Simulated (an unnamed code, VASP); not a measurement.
# Cross-check of Al (Al wire along [111], 6 atoms a period) between VASP and the unnamed code

Aim: how closely do two programs agree when they are given the same cell, functional and k mesh? Of the first pair: The structure shown is the start of the unnamed-code relaxation below; VASP solves that cell, so the two are compared at the walk's first step.

Calculated with the unnamed code; plane waves, with VASP 6.6.1 beside it; PBE.

### Step 1. The structure

The cell holds 6 atoms: 6 Al. Cell: a = 9.657 Å, b = 10.099 Å, c = 6.997 Å, α = 90.0°, β = 90.0°, γ = 90.0°. Vacuum lies along a and b. The structure's axis is c.

As a file:

```cif
data_structure
_symmetry_space_group_name_H-M 'P 1'
_symmetry_Int_Tables_number 1
_cell_length_a 9.6570
_cell_length_b 10.0990
_cell_length_c 6.9975
_cell_angle_alpha 90.000
_cell_angle_beta 90.000
_cell_angle_gamma 90.000
_cell_volume 682.44
loop_
_atom_site_label
_atom_site_type_symbol
_atom_site_fract_x
_atom_site_fract_y
_atom_site_fract_z
_atom_site_occupancy
Al1 Al 0.35208 0.49998 0.00000 1
Al2 Al 0.64789 0.49998 0.00000 1
Al3 Al 0.49999 0.41832 0.33333 1
Al4 Al 0.64789 0.66330 0.33333 1
Al5 Al 0.49999 0.58164 0.66667 1
Al6 Al 0.64789 0.33667 0.66667 1
```

### Step 2. The unnamed code: relaxation, PBE

The unnamed code runs on its default PAW (the set named soft_2) files.

The two programs are compared at the cell with which this relaxation starts, whose forces are those of its first step.

input.yaml

```yaml
crystal:
  lattice:
    - [9.657, 0.0, 0.0]
    - [0.0, 10.099, 0.0]
    - [0.0, 0.0, 6.9974852626]
  atoms:
    - { symbol: Al, position: [0.352076214, 0.499982483, 0.0] }
    - { symbol: Al, position: [0.6478939, 0.499982483, 0.0] }
    - { symbol: Al, position: [0.499985057, 0.41832474, 0.333333333] }
    - { symbol: Al, position: [0.6478939, 0.663297969, 0.333333333] }
    - { symbol: Al, position: [0.499985057, 0.581640226, 0.666666667] }
    - { symbol: Al, position: [0.6478939, 0.336666997, 0.666666667] }
kpoints:
  mp_grid: { grid: [1, 1, 12] }
scf:
  occupations: { method: fermi_dirac, width: 0.05 }
hamiltonian:
  xc: pbe
relax:
  cell: { fix: [a, b, alpha, beta, gamma] }
  max_steps: 60
```

Launch:

```bash
$ dft run input.yaml --threads 4 --pin off --max-ram 16384MiB --backend cpu --events-out ev --progress --plain --runs-dir out
```

Numbers of over 12 decimals in the logs are rounded to 6 here.

Log:

```text
Engine: dft, aarch64-unknown-linux-gnu
Pseudopotentials: kind: paw
Pseudopotential: Al, paw, valence charge 3, recommended cutoff 420 eV (normal), Al.paw
Functional definition: PBE
  parameter kappa = 0.804
  parameter beta = 0.066725
  exchange = pbe_x(kappa = kappa, mu = beta*pi^2/3)
  correlation = pbe_c(beta = beta)
Crystal: 6 atoms, lattice volume = 682.437 Å³
Basis set: ecut = 420 eV, 13355 PW (Γ), exchange–correlation on 144×144×96 points (8 copies of the dense FFT grid, shifted against one another)
Bands: 15, of which v1, the nominal top of the filled ones, is band 9 counted from 1 (8 counted from 0)
Symmetry: 2 space group operations
Space group: P2 (ITA 3), of the structure as read, at distance tolerance 8.8e-5 Å
k-points: 7 of 12
Non-local potential: Al, projectors of the file, l = 0: 2, l = 1: 2, l = 2: 1
PAW form: soft (Blöchl's): semilocal exchange-correlation on the pseudo side does not see the compensation charge
PAW one-centre angular grid: Al, 110 points (default); XC on 64 Gauss nodes
Initial density: superposition of atomic densities (neutral atoms: chi_scale 0, normalization atom), corrected by the library's trained network
Initial wavefunctions: pseudopotential atomic-orbital guess
Functional: x = pbe(κ = 0.804, μ = 0.219515), c = pbe(β = 0.066725)
SCF iter   1: F=—  HF=-3217.059343 eV  |F-HF|=—  |Δ(HF+E_count)|=         —  Δρ=1.73e-3  dr2=6.02e-2  ethr=1.77e-3  ⟨swp⟩=8.9  Hψ=827  notcnv=0
preconditioner: auto → LDOS  [metal: Δε(μ)=0.023 eV  Ē_g=4.260 eV  σ=0.050 eV  W_gap=0.12  n_scr=38 (ndim 8)  ℏωp=6.0 eV  f_vac=0.466  D(μ)=6.05/eV (n_scr^D=20)  β→1.0]
SCF iter   2: F=—  HF=-3217.048174 eV  |F-HF|=—  |Δ(HF+E_count)|=   1.12e-2  Δρ=8.00e-4  dr2=8.59e-3  ethr=3.35e-4  ⟨swp⟩=2.9  Hψ=251  notcnv=0
SCF iter   3: F=—  HF=-3217.050005 eV  |F-HF|=—  |Δ(HF+E_count)|=   1.83e-3  Δρ=2.14e-4  dr2=1.01e-3  ethr=4.77e-5  ⟨swp⟩=2.0  Hψ=202  notcnv=0
SCF iter   4: F=—  HF=-3217.050096 eV  |F-HF|=—  |Δ(HF+E_count)|=   9.18e-5  Δρ=6.28e-5  dr2=1.06e-4  ethr=5.59e-6  ⟨swp⟩=2.3  Hψ=170  notcnv=0
SCF iter   5: F=—  HF=-3217.050098 eV  |F-HF|=—  |Δ(HF+E_count)|=   1.22e-6  Δρ=2.03e-5  dr2=8.72e-6  ethr=5.89e-7  ⟨swp⟩=2.3  Hψ=166  notcnv=0
SCF iter   6: F=—  HF=-3217.050213 eV  |F-HF|=—  |Δ(HF+E_count)|=   1.16e-4  Δρ=7.43e-6  dr2=1.49e-6  ethr=4.84e-8  ⟨swp⟩=2.1  Hψ=158  notcnv=0
SCF iter   7: F=—  HF=-3217.050213 eV  |F-HF|=—  |Δ(HF+E_count)|=   6.76e-8  Δρ=2.11e-6  dr2=1.07e-7  ethr=8.26e-9  ⟨swp⟩=2.7  Hψ=171  notcnv=0
SCF iter   8: F=-3217.050213 eV  HF=-3217.050213 eV  |F-HF|=1.80e-10  |Δ(HF+E_count)|=   2.31e-9  Δρ=5.80e-7  dr2=6.91e-9  ethr=5.56e-10  ⟨swp⟩=4.1  Hψ=333  notcnv=0
SCF 1 converged in 8 iterations: F = -3217.050213 eV  dr2 = 6.91e-9
  greatest PAW one-centre occupation: 0.540 electrons in one spin orbital (limit 2), on the Al atom at site 0 (counted from 0), in its partial waves of l = 0
relax step   1: F+E_penalty+E_count = -3217.05021347 eV  Δ(F+E_penalty+E_count) = +0.000e0 eV  max|allowed force component| = 3.920e-1 eV/Å  Δτ_max = 0.0000 Å  P = -1.105 GPa  Ω = 682.437 Å³  fix = [a, b, alpha, beta, gamma]  reactions: a -0.519, b -0.512 GPa; alpha +0.004 GPa/rad  (8 SCF iters, dr2 threshold 1.00e-7 eV, accepted)
[...]
relax step  22: F+E_penalty+E_count = -3219.50364669 eV  Δ(F+E_penalty+E_count) = -6.168e-4 eV  max|allowed force component| = 6.330e-2 eV/Å  Δτ_max = 0.0502 Å  P = -0.185 GPa  Ω = 485.217 Å³  energy of the carried Pulay correction = +9.934e-3 eV  fix = [a, b, alpha, beta, gamma]  reactions: a -0.394, b -0.146 GPa; alpha +0.001 GPa/rad  (6 SCF iters, dr2 threshold 1.62e-7 eV, accepted)
[...]
relax step  23: F+E_penalty+E_count = -3219.50395345 eV  Δ(F+E_penalty+E_count) = -3.068e-4 eV  max|allowed force component| = 2.469e-2 eV/Å  Δτ_max = 0.0148 Å  P = -0.200 GPa  Ω = 484.947 Å³  energy of the carried Pulay correction = +9.950e-3 eV  fix = [a, b, alpha, beta, gamma]  reactions: a -0.489, b -0.110 GPa; alpha -0.008 GPa/rad  (5 SCF iters, dr2 threshold 2.50e-7 eV, accepted)
[...]
relax step  24: F+E_penalty+E_count = -3219.50419389 eV  Δ(F+E_penalty+E_count) = -2.404e-4 eV  max|allowed force component| = 2.359e-3 eV/Å  Δτ_max = 0.0061 Å  P = -0.199 GPa  Ω = 485.065 Å³  energy of the carried Pulay correction = +9.943e-3 eV  fix = [a, b, alpha, beta, gamma]  reactions: a -0.456, b -0.136 GPa; alpha -0.007 GPa/rad  (5 SCF iters, dr2 threshold 3.81e-8 eV, accepted)
[...]
relax step  25: F+E_penalty+E_count = -3219.50229374 eV  Δ(F+E_penalty+E_count) = +1.900e-3 eV  max|allowed force component| = 2.488e-3 eV/Å  Δτ_max = 0.0000 Å  P = -0.205 GPa  Ω = 485.065 Å³  fix = [a, b, alpha, beta, gamma]  reactions: a -0.461, b -0.141 GPa; alpha -0.007 GPa/rad  stress off target by 1.36e-2 GPa on what of the cell is left free  SCF on the basis re-selected at this cell (its energy is not comparable with the rows above)  (6 SCF iters)
basis re-selected at this cell: Δ(F+E_penalty+E_count) = +1.900e-3 eV, ΔP = -0.006 GPa vs the last step (what re-selecting the basis moved, of the pressure what is left beyond the Pulay correction that the steps carried, after the strain that the cell walked since its last selection, with what the two solves' SCF thresholds leave and, on support functions, any second-order correction that the steps lacked; it is no measure of the basis error at this ecutwfc). The dense FFT grid was sized anew with the basis: this SCF ran on 72×72×36 points, the steps before it on 72×72×48, so part of this shift can come from that change (see relax.cell in the input reference). [rest of the remark cut]
SCF converged after 6 iterations
Free energy (F): -3219.502294 eV
Harris-Foulkes:  -3219.502294 eV  (|F-HF|=1.36e-12)
Internal energy: -3219.483296 eV  (E = F + TS)
E sigma→0 (E₀):  -3219.492795 eV
Entropy (-TS):   -0.018997 eV (-3.166 meV/atom)
Fermi energy:    -2.069914 eV
--- Per-component energies (eV) ---
  E_band       = -91.347092
  E_kinetic    = 118.260901
  E_local      = -726.776996  (includes V_loc(G=0)·N_el)
  E_nonlocal   = 66.621629
  E_hartree    = 314.992443
  E_xc         = -226.351448
  E_vxc        = -157.206307  (∫ρ·V_xc dr)
  E_paw        = -2804.171074  (= ΣΔE_a)
  E_vpaw       = -22.231164  (= ΣTr[D̂ρ^β])
  E_aug_tail   = -0.000012  (compensation charges beyond the density's cutoff)
  E_ewald      = 37.941261
  E_smearing   = -0.018997  (= −TS)
  E_closure    = 0.000000  (closes the sum)
  Σ components = -3219.502294   (vs F -3219.502294, Δ=0.00e0)
--- Forces (eV/Å), atoms counted from 1 ---
  atom   1  Al    -0.00095254     0.00000000     0.00000000
  atom   2  Al     0.00109215    -0.00000000     0.00000000
  atom   3  Al    -0.00031673    -0.00248800     0.00001918
  atom   4  Al     0.00024652    -0.00046380     0.00171091
  atom   5  Al    -0.00031673     0.00248800    -0.00001918
  atom   6  Al     0.00024652     0.00046380    -0.00171091
  max |Σ_I F_I| component: 8.11e-7 eV/Å
--- Stress (GPa, compression-positive) ---
       -0.460688       0.000000      -0.000000
        0.000000      -0.141114       0.007261
       -0.000000       0.007261      -0.013648
  P = ⅓ Tr σ = -0.2052 GPa (-2.052 kbar)
--- Relaxed structure (24 steps of the walk, 21 accepted, 1 SCFs on fresh bases) ---
  F+E_penalty+E_count = -3219.50229374 eV   max|allowed force component| = 2.488e-3 eV/Å   (the final SCF, on the basis selected at the relaxed cell)
  cell:  # Å, volume = 485.0651 Å³
    - [9.657, 0.0, 0.0]
    - [0.0, 10.099, 0]
    - [0.0, 0, 4.973698]
  atoms:
    - { symbol: Al, position: [0.349823, 0.499982, -2.943892056097088e-19] }
    - { symbol: Al, position: [0.748744, 0.499982, -2.943892056097088e-19] }
    - { symbol: Al, position: [0.549378, 0.384891, 0.308772] }
    - { symbol: Al, position: [0.549202, 0.665821, 0.190078] }
    - { symbol: Al, position: [0.549378, 0.615074, 0.691228] }
    - { symbol: Al, position: [0.549202, 0.334144, 0.809922] }
```

It took 51 s on 4 threads of Arm Neoverse V1, shared host; peak memory 0.7 GiB.

### Step 3. VASP: single point, PBE, start cell, pair 1

The same cell, functional, mesh and smearing now go to VASP, with its own data sets.

Lines of VASP's logs that name or quote its potential files are left out.

INCAR

```
SYSTEM = Al
PREC = Accurate
ENCUT = 400
EDIFF = 1E-06
NELM = 120
ISMEAR = -1
SIGMA = 0.05
LREAL = .FALSE.
ALGO = Normal
GGA = PE
NBANDS = 15
LORBIT = 11
LWAVE = .FALSE.
LCHARG = .FALSE.
ISIF = 2
LASPH = .TRUE.
GGA_COMPAT = .FALSE.
KPAR = 2
```

POSCAR

```
Al
1.0
    9.6570000000      0.0000000000      0.0000000000
    0.0000000000     10.0990000000      0.0000000000
    0.0000000000      0.0000000000      6.9974850000
Al
6
Direct
    0.3520762141      0.4999824735      0.0000000000
    0.6478938594      0.4999824735      0.0000000000
    0.4999850885      0.4183247846      0.3333333333
    0.6478938594      0.6632979503      0.3333333333
    0.4999850885      0.5816402614      0.6666666667
    0.6478938594      0.3366669967      0.6666666667
```

KPOINTS

```
Automatic mesh
0
Gamma
1 1 12
0 0 0
```

Potentials, in the order of the species: Al (PBE family, release 64).

Launch:

```bash
$ mpirun -np 2 vasp_std
```

Log:

```text
[banner, memory and clock lines left out]
running    2 mpi-ranks, on    1 nodes
 distrk:  each k-point on    1 cores,    2 groups
 distr:  one band on    1 cores,    1 groups

 POSCAR found type information on POSCAR Al
 POSCAR found :  1 types and       6 ions
 LDA part: xc-table for (Slater+PW92), standard interpolation
 POSCAR, INCAR and KPOINTS ok, starting setup
 FFT: planning ... GRIDC
 FFT: planning ... GRID_SOFT
 FFT: planning ... GRID
 WAVECAR not read
 entering main loop
       N       E                     dE             d eps       ncg     rms          rms(c)
DAV:   1     0.433560568790E+02    0.43356E+02   -0.37913E+03   210   0.592E+02
DAV:   2    -0.112277275314E+02   -0.54584E+02   -0.52596E+02   273   0.951E+01
DAV:   3    -0.152748123492E+02   -0.40471E+01   -0.39699E+01   266   0.275E+01
DAV:   4    -0.154041782278E+02   -0.12937E+00   -0.12919E+00   342   0.625E+00
DAV:   5    -0.154083556722E+02   -0.41774E-02   -0.41773E-02   361   0.118E+00    0.316E+00
DAV:   6    -0.146654468918E+02    0.74291E+00   -0.12873E+00   245   0.396E+00    0.161E+00
DAV:   7    -0.145184655694E+02    0.14698E+00   -0.67461E-01   280   0.296E+00    0.578E-01
DAV:   8    -0.145074771571E+02    0.10988E-01   -0.54868E-02   296   0.117E+00    0.259E-01
DAV:   9    -0.145025735516E+02    0.49036E-02   -0.15550E-02   280   0.499E-01    0.126E-01
DAV:  10    -0.145043265637E+02   -0.17530E-02   -0.22660E-03   330   0.258E-01    0.606E-02
DAV:  11    -0.145068851192E+02   -0.25586E-02   -0.24479E-03   224   0.238E-01    0.510E-02
DAV:  12    -0.145080262197E+02   -0.11411E-02   -0.10244E-03   273   0.146E-01    0.242E-02
DAV:  13    -0.145090025270E+02   -0.97631E-03   -0.36875E-04   231   0.114E-01    0.126E-02
DAV:  14    -0.145090988878E+02   -0.96361E-04   -0.28596E-05   333   0.355E-02    0.755E-03
DAV:  15    -0.145091818130E+02   -0.82925E-04   -0.34970E-05   245   0.325E-02    0.222E-03
DAV:  16    -0.145091822026E+02   -0.38959E-06   -0.12822E-06   270   0.625E-03
   1 F= -.14509182E+02 E0= -.14482635E+02  d E =-.530945E-01
```

Hardware: 2 MPI ranks of Intel Xeon Platinum 8559C (Emerald Rapids), shared host.

(Continued in part 2 of 2.)

[Lines on the potential files, build, host, timing and source positions are cut from VASP's logs without a mark.]

[Logs are printed without paths, hosts, clocks, repeated set-up lines and the standing remarks that a program may print on its own settings, such as how far it seeks lower states.]

[Hosts, paths, dates, database ids (printed as entryN), source tags and the programs' standing remarks are cut or masked in the printed files.]

[VASP runs that did not converge can be left out without a line of their own.]
